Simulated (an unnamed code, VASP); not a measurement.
# ZrB: VASP beside the unnamed code

```
Zr B
1.0
     0.00000    2.34040    2.34040
     2.34040    0.00000    2.34040
     2.34040    2.34040    0.00000
Zr B
1 1
Cartesian
  0.0000 0.0000 0.0000
  2.3404 2.3404 2.3404
```

Change from the starting cell: volume scaled by 1.02.

Alike in both runs: task single point; functional PBEsol; k mesh 10 × 10 × 10; occupations fermi-dirac, width 0.05 eV; no spin polarisation.

|  | VASP | unnamed code |
| --- | --- | --- |
| version | VASP 6.6.1 | unnamed code |
| potentials or method | VASP PAW PBE potentials, release 64 (Zr_sv, B) | unnamed-code PAW |
| plane-wave cutoff (eV) | 520 | 420 |
| valence electrons in the cell | 15 | 15 |

|  | VASP | unnamed code | unnamed code less VASP |
| --- | --- | --- | --- |
| gap on the k mesh at the Fermi level (eV) | none | none | - |
| pressure (GPa) | 24.2 | 23.9 | -0.28 |

A gap of «none» marks a metal or a gap that the smearing closes. The functional is the same, so the differences come from potentials, cutoffs and numerics.

Caveats: the PAW data sets were made with another functional, which shifts forces and pressure a little (VASP); the PAW data sets come from PBE, with cores solved anew for the run's functional, which leaves a small shift of forces and pressure (unnamed code).

How long it took:

- unnamed code: 1.3 s of wall time on 1 thread of an Intel Xeon at 2.3 GHz, started by `dft run input.yaml --threads 1 --pin off --max-ram 3584MiB --backend cpu --events-out ev --progress --plain --runs-dir out`.

Each run was timed once on a shared host, so it is rough. A run may also have computed things that aren't shown. The unnamed code was a development build.
